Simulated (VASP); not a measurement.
Level of theory: PBE GGA + U (Dudarev), VASP's PBE PAW potentials (set 64) (plane waves; VASP 6.6.1).

A VASP calculation is set up with these files.

**KPOINTS**
```
kpoints
0
gamma
9 9 9
0 0 0
```

File POSCAR:
```
MnO
5.5315730
  0.8164889323   0.4082558720   0.4082558720
  0.4082558720   0.8164889323   0.4082558720
  0.4082558720   0.4082558720   0.8164889323
Mn O
2 2
Cart
  0.0000000000   0.0000000000   0.0000000000
  0.8165003381   0.8165003381   0.8165003381
  0.4082501690   0.4082501690   0.4082501690
  1.2247505071   1.2247505071   1.2247505071
```

INCAR:
```
SYSTEM  =  MnO
PREC  =  Accurate; ENCUT  =  520; LREAL  =  .FALSE.
LASPH  =  .TRUE.
EDIFF  =  1E-7; NELM  =  100; ALGO  =  Normal
LMAXMIX  =  4
ISMEAR  =  -5
GGA  =  PE; GGA_COMPAT  =  .FALSE.
MAGMOM  =  4.6 4.6 0.1 0.1
ISPIN  =  2
LDAUL  =  2 -1
LDAUU  =  3.9 0
LDAUJ  =  0 0
LDAU  =  .TRUE.; LDAUTYPE  =  2; LDAUPRINT  =  1
LWAVE  =  .FALSE.; LCHARG  =  .TRUE.; LORBIT  =  10
```

POTCAR, in this order: Mn_pv O (PBE.64 set). Program: vasp_std.

Output

### OSZICAR
```
       N       E                     dE             d eps       ncg     rms          rms(c)
DAV:   1     0.453208990731E+03    0.45321E+03   -0.21454E+04  9696   0.164E+03
DAV:   2     0.561616001716E+01   -0.44759E+03   -0.41849E+03  9804   0.474E+02
DAV:   3    -0.320558667205E+02   -0.37672E+02   -0.36986E+02 10428   0.144E+02
DAV:   4    -0.328023852550E+02   -0.74652E+00   -0.74348E+00 10304   0.215E+01
DAV:   5    -0.328104847733E+02   -0.80995E-02   -0.81067E-02 10228   0.244E+00    0.190E+01
DAV:   6    -0.301310108053E+02    0.26795E+01   -0.26398E+01 11488   0.457E+01    0.175E+01
DAV:   7    -0.309541658072E+02   -0.82316E+00   -0.24437E+00  9768   0.161E+01    0.109E+01
DAV:   8    -0.308823053426E+02    0.71860E-01   -0.46995E-01 10432   0.516E+00    0.734E+00
DAV:   9    -0.309744565601E+02   -0.92151E-01   -0.73659E-02  9856   0.288E+00    0.130E+00
DAV:  10    -0.309691194899E+02    0.53371E-02   -0.23960E-02 10756   0.139E+00    0.308E-01
DAV:  11    -0.309696090456E+02   -0.48956E-03   -0.32168E-03 10024   0.407E-01    0.112E-01
DAV:  12    -0.309698123465E+02   -0.20330E-03   -0.12222E-04 10404   0.125E-01    0.448E-02
DAV:  13    -0.309698294361E+02   -0.17090E-04   -0.29086E-05  9804   0.501E-02    0.356E-02
DAV:  14    -0.309698444571E+02   -0.15021E-04   -0.50574E-06  9868   0.232E-02    0.844E-03
DAV:  15    -0.309698446381E+02   -0.18100E-06   -0.52220E-07  9116   0.659E-03    0.202E-03
DAV:  16    -0.309698446597E+02   -0.21661E-07   -0.22758E-07  8328   0.439E-03
   1 F= -.30969845E+02 E0= -.30969845E+02  d E =0.000000E+00  mag=    10.0000
```

**OUTCAR**
```
------------------------ aborting loop because EDIFF is reached ----------------------------------------
  FORCE on cell =-STRESS in cart. coord.  units (eV):
  Direction    XX          YY          ZZ          XY          YZ          ZX
  --------------------------------------------------------------------------------------
  Total        0.0133700      0.0133700      0.0133700     -0.0001429     -0.0001429     -0.0001429
  in kB        0.4650427      0.4650427      0.4650427     -0.0049707     -0.0049707     -0.0049707
  external PRESSURE =       0.4650427 kB  Pullay stress =       0.0000000 kB
  volume of cell :       46.06
      direct lattice vectors                 reciprocal lattice vectors
     4.516468133  2.258297158  2.258297158     0.332125652 -0.110710613 -0.110710613
     2.258297158  4.516468133  2.258297158    -0.110710613  0.332125652 -0.110710613
     2.258297158  2.258297158  4.516468133    -0.110710613 -0.110710613  0.332125652
 POSITION                                       TOTAL-FORCE (eV/Angst)
 -----------------------------------------------------------------------------------
      0.00000      0.00000      0.00000         0.000000      0.000000      0.000000
      4.51653      4.51653      4.51653        -0.000000      0.000000      0.000000
      2.25827      2.25827      2.25827         0.000000     -0.000000      0.000000
      6.77480      6.77480      6.77480         0.000000     -0.000000     -0.000000
 -----------------------------------------------------------------------------------
    total drift:                                0.000000     -0.000000     -0.000000
  FREE ENERGIE OF THE ION-ELECTRON SYSTEM (eV)
  ---------------------------------------------------
  free  energy   TOTEN  =       -30.9698446597 eV

  energy  without entropy=      -30.9698446597  energy(sigma->0) =      -30.96984466

 total charge

# of ion       s       p       d       tot
------------------------------------------
    1        0.200   6.168   4.937  11.305
    2        0.200   6.168   4.937  11.305
    3        1.555   3.432   0.000   4.987
    4        1.555   3.432   0.000   4.987
--------------------------------------------------
tot          3.509  19.200   9.875  32.584

 magnetization (x)

# of ion       s       p       d       tot
------------------------------------------
    1        0.033   0.025   4.571   4.630
    2        0.033   0.025   4.571   4.630
    3        0.022   0.122   0.000   0.144
    4        0.022   0.122   0.000   0.144
--------------------------------------------------
tot          0.110   0.295   9.142   9.547
```
(Selected blocks of OUTCAR.)

The moments were started parallel, and other spin orders were not tried in this run.

The compound is MnO in the rock salt structure, in the four-atom cell that can hold the AFM-II order. The state computed here is ferromagnetic, whereas MnO's ground state is antiferromagnetic (AFM-II). It was relaxed first, which changed the volume by +5 %.
